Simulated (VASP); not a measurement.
# Sr3Li (Fm-3m) in VASP: a series of runs, part 3 of 3

VASP 6.6.1. Earlier steps stand in the parts before.

## Step 4: Single point, PBEsol

This run uses another cell than the first one, of 46.31 Å³/atom.

File INCAR:

```
PREC = Accurate
ENCUT = 520
EDIFF = 1E-6
ISMEAR = 0
SIGMA = 0.1
LREAL = False
LASPH = True
NELM = 100
ALGO = Normal
ISIF = 2
LWAVE = False
LCHARG = False
GGA = PS
NBANDS = 24
```

File KPOINTS:

```
Automatic mesh
0
Gamma
  5 5 5
```

File POSCAR:

```
Sr3Li
1.0
    0.0000000000      4.5244229658      4.5244229658
    4.5244229658      0.0000000000      4.5244229658
    4.5244229658      4.5244229658      0.0000000000
Li Sr
1 3
Direct
    0.0000000000      0.0000000000      0.0000000000
    0.5000000000      0.5000000000      0.5000000000
    0.2500000000      0.2500000000      0.2500000000
    0.7500000000      0.7500000000      0.7500000000
```

Potentials or basis: VASP PAW PBE potentials, release 64 (Li_sv, Sr_sv).

Command:

```
$ cat potpaw_PBE.64/Li_sv/POTCAR potpaw_PBE.64/Sr_sv/POTCAR > POTCAR
$ mpirun -np 1 vasp_std > vasp.out
```

OUTCAR:

```text
PREC = Accurate
   ENCUT = 520
   EDIFF = 1E-6
   ISMEAR = 0
   LREAL = False
   LASPH = True
   NELM = 100
   ISIF = 2
   GGA = PS

 ion  position               nearest neighbor table
   1  0.000  0.000  0.000-
   2  0.500  0.500  0.500-   3 3.92   4 3.92   3 3.92   3 3.92   3 3.92   4 3.92   4 3.92   4 3.92

   3  0.250  0.250  0.250-   2 3.92   2 3.92   2 3.92   2 3.92   4 4.52   4 4.52   4 4.52   4 4.52
                             4 4.52   4 4.52
   4  0.750  0.750  0.750-   2 3.92   2 3.92   2 3.92   2 3.92   3 4.52   3 4.52   3 4.52   3 4.52
                             3 4.52   3 4.52

  LATTYP: Found a face centered cubic cell.
 ALAT       =     9.0488459316

  Lattice vectors:

 A1 = (   0.0000000000,   4.5244229658,   4.5244229658)
 A2 = (   4.5244229658,   0.0000000000,   4.5244229658)
 A3 = (   4.5244229658,   4.5244229658,   0.0000000000)

Analysis of symmetry for initial positions (statically):
=====================================================================
 Subroutine PRICEL returns:
 Original cell was already a primitive cell.

 Routine SETGRP: Setting up the symmetry group for a
 face centered cubic supercell.

 Subroutine GETGRP returns: Found 48 space group operations
 (whereof 48 operations were pure point group operations)
 out of a pool of 48 trial point group operations.

The static configuration has the point symmetry O_h .

Analysis of symmetry for dynamics (positions and initial velocities):
=====================================================================
 Subroutine PRICEL returns:
 Original cell was already a primitive cell.

 Routine SETGRP: Setting up the symmetry group for a
 face centered cubic supercell.

 Subroutine GETGRP returns: Found 48 space group operations
 (whereof 48 operations were pure point group operations)
 out of a pool of 48 trial point group operations.

The dynamic configuration has the point symmetry O_h .

 Subroutine INISYM returns: Found 48 space group operations
 (whereof 48 operations are pure point group operations),
 and found     1 'primitive' translations

----------------------------------------------------------------------------------------

                                     Primitive cell

  volume of cell :     185.2335

  direct lattice vectors                    reciprocal lattice vectors
     0.000000000  4.524422966  4.524422966    -0.110511330  0.110511330  0.110511330
     4.524422966  0.000000000  4.524422966     0.110511330 -0.110511330  0.110511330
     4.524422966  4.524422966  0.000000000     0.110511330  0.110511330 -0.110511330

  length of vectors
     6.398500320  6.398500320  6.398500320     0.191411239  0.191411239  0.191411239

  position of ions in fractional coordinates (direct lattice)
     0.000000000  0.000000000  0.000000000
     0.500000000  0.500000000  0.500000000
     0.250000000  0.250000000  0.250000000
     0.750000000  0.750000000  0.750000000

  ion indices of the primitive-cell ions
   primitive index   ion index
                 1           1
                 2           2
                 3           3
                 4           4

----------------------------------------------------------------------------------------

 KPOINTS: Automatic mesh
[... 22 lines left out ...]

 Following reciprocal coordinates:
            Coordinates               Weight
  0.000000  0.000000  0.000000      1.000000
  0.200000  0.000000  0.000000      8.000000
  0.400000  0.000000  0.000000      8.000000
  0.200000  0.200000  0.000000      6.000000
  0.400000  0.200000  0.000000     24.000000
 -0.400000  0.200000  0.000000     24.000000
 -0.200000  0.200000  0.000000     12.000000
  0.400000  0.400000  0.000000      6.000000
 -0.400000  0.400000  0.000000     12.000000
 -0.400000  0.400000  0.200000     24.000000
   k-points           NKPTS =     10   k-points in BZ     NKDIM =     10   number of bands    NBANDS=     24
   number of dos      NEDOS =    301   number of ions     NIONS =      4
   total plane-waves  NPLWV = 110592
   dimension x,y,z NGX =    48 NGY =   48 NGZ =   48
   dimension x,y,z NGXF=    96 NGYF=   96 NGZF=   96
   ions per type =               1   3
   NGX,Y,Z   is equivalent  to a cutoff of  12.47, 12.47, 12.47 a.u.
   NGXF,Y,Z  is equivalent  to a cutoff of  24.94, 24.94, 24.94 a.u.
 SYSTEM =  unknown system
   PREC   = accura    normal or accurate (medium, high low for compatibility)
   ISTART =      0    job   : 0-new  1-cont  2-samecut
   ICHARG =      2    charge: 1-file 2-atom 10-const
   ISPIN  =      1    spin polarized calculation?
   LNONCOLLINEAR =      F non collinear calculations
   LSORBIT =      F    spin-orbit coupling
   LASPH  =      T    aspherical Exc in radial PAW
   ENCUT  =  520.0 eV  38.22 Ry    6.18 a.u.  11.90 11.90 11.90*2*pi/ulx,y,z
   NELM   =    100;   NELMIN=  2; NELMDL= -5     # of ELM steps
   EDIFF  = 0.1E-05   stopping-criterion for ELM
   LREAL  =      F    real-space projection
   EDIFFG = 0.1E-04   stopping-criterion for IOM
   NSW    =      0    number of steps for IOM
   IBRION =     -1    ionic relax: 0-MD 1-quasi-New 2-CG
   NFREE  =      0    steps in history (QN), initial steepest desc. (CG)
   ISIF   =      2    stress and relaxation
   ISYM   =      2    0-nonsym 1-usesym 2-fastsym
   POTIM  = 0.5000    time-step for ionic-motion
   TEBEG  =    0.0;   TEEND  =   0.0 temperature during run
   PSTRESS=    0.0 pullay stress
   NELECT =      33.0000    total number of electrons
   NUPDOWN=      -1.0000    fix difference up-down
   EMIN   =  10.00;   EMAX   =-10.00  energy-range for DOS
   EFERMI =   0.00;   METHOD = LEGACY
   ISMEAR =     0;   SIGMA  =   0.10  broadening in eV -4-tet -1-fermi 0-gaus
   EFERMI_NEDOS =   21; number of points for ismear=-14 and -15
   IALGO  =     38    algorithm
   IMIX   =      4    mixing-type and parameters
     AMIX     =   0.40;   BMIX     =  1.00
     AMIX_MAG =   1.60;   BMIX_MAG =  1.00
  volume/ion in A,a.u.               =      46.31       312.50
  Fermi-wavevector in a.u.,A,eV,Ry     =   0.921170  1.740758 11.545271  0.848553
  Thomas-Fermi vector in A             =   2.046556
   LORBIT       =      0    0 simple, 1 ext, 2 COOP (PROOUT), +10 PAW based schemes
   GGA     = PS    functional components
   LHFCALC =     F    Hartree Fock is set to
   AEXX    =    0.0000 exact exchange contribution
   IVDW    =     0    specifies the selected vdW correction
   LEPSILON=     F    determine dielectric tensor
   LRPA    =     F    only Hartree local field effects (RPA)
 non-spin polarized calculation
 Gauss-broadening in eV      SIGMA  =   0.10
  energy-cutoff  :      520.00
  volume of cell :      185.23
 maximum number of plane-waves:      5029
   NGX = 23   NGY = 23   NGZ = 23

 number of electron      33.0000001 magnetization

 Free energy of the ion-electron system (eV)
  ---------------------------------------------------
  ext. energy  EPLUGINS =         0.00000000
  ---------------------------------------------------
  free energy    TOTEN  =        -7.08317641 eV

  energy without entropy =       -7.04351664  energy(sigma->0) =       -7.06334653

 E-fermi :   1.3707     XC(G=0):  -7.3812

 val. band max:        1.3673240668   @ k =  -0.4000   0.2000   0.0000
 cond. band min:       1.3824422555   @ k =  -0.2000   0.2000   0.0000
 fundamental gap:      0.0151181887
 Fermi energy:         1.3707199413

 k-point     1 :       0.0000    0.0000    0.0000
  band No.  band energies     occupation
      1     -44.9717      2.00000
      2     -35.1283      2.00000
      3     -35.0892      2.00000
      4     -35.0824      2.00000
      5     -17.2031      2.00000
      6     -17.2031      2.00000
[... 259 lines left out ...]
     23       3.3277      0.00000
     24       3.5969      0.00000

------------------------ aborting loop because EDIFF is reached ----------------------------------------

  FORCE on cell =-STRESS in cart. coord.  units (eV):
  Direction    XX          YY          ZZ          XY          YZ          ZX
  --------------------------------------------------------------------------------------
  -------------------------------------------------------------------------------------
  Total       -0.1806584     -0.1806584     -0.1806584      0.0000000     -0.0000000      0.0000000
  in kB       -1.5626050     -1.5626050     -1.5626050      0.0000000     -0.0000000      0.0000000
  external PRESSURE =      -1.5626050 kB  Pullay stress =       0.0000000 kB

 VOLUME and BASIS-vectors are now :
 -----------------------------------------------------------------------------
  energy-cutoff  :      520.00
  volume of cell :      185.23
      direct lattice vectors                 reciprocal lattice vectors
     0.000000000  4.524422966  4.524422966    -0.110511330  0.110511330  0.110511330
     4.524422966  0.000000000  4.524422966     0.110511330 -0.110511330  0.110511330
     4.524422966  4.524422966  0.000000000     0.110511330  0.110511330 -0.110511330

 POSITION                                       TOTAL-FORCE (eV/Angst)
 -----------------------------------------------------------------------------------
      0.00000      0.00000      0.00000        -0.000000      0.000000      0.000000
      4.52442      4.52442      4.52442        -0.000000      0.000000      0.000000
      2.26221      2.26221      2.26221         0.000000     -0.000000     -0.000000
      6.78663      6.78663      6.78663        -0.000000     -0.000000      0.000000
 -----------------------------------------------------------------------------------
    total drift:                               -0.000000     -0.000000     -0.000000

  FREE ENERGIE OF THE ION-ELECTRON SYSTEM (eV)
  ---------------------------------------------------
  free  energy   TOTEN  =        -7.0831764081 eV

  energy  without entropy=       -7.0435166433  energy(sigma->0) =       -7.06334653
```

Run time: 23 s. Hardware: 1 thread of Intel Xeon 6975P-C (Granite Rapids), shared host; peak memory 0.32 GiB.

Results:

```yaml
Free_energy: -7.0832 eV
Band_gap_on_the_k_mesh: zero (an odd number of electrons rules out a gap without spin polarisation)
```

Caveat: the cutoff is under 1.25 times the usual one of these potentials, so pressure, stress and relaxed cells hold a basis-set (Pulay) error; the PAW data sets were made with another functional, which shifts forces and pressure a little.

## Step 5: The runs side by side

```tsv
cell	gap on the mesh (eV)
a = 6.314 Å, angles 60.0°, 4 atoms	none
a = 6.356 Å, angles 60.0°, 4 atoms	none
a = 6.399 Å, angles 60.0°, 4 atoms	none
```

Alike in all rows: task single point; level PBEsol; potentials or basis VASP PAW PBE potentials, release 64 (Li_sv, Sr_sv); no spin polarisation; k mesh 5 × 5 × 5; cutoff (eV) 520; smearing gaussian 0.1 eV.

Caveats: the cutoff is under 1.25 times the usual one of these potentials, so pressure, stress and relaxed cells hold a basis-set (Pulay) error; the PAW data sets were made with another functional, which shifts forces and pressure a little.

Total energies depend on the potentials used, so only differences within one code and one set of settings carry meaning.
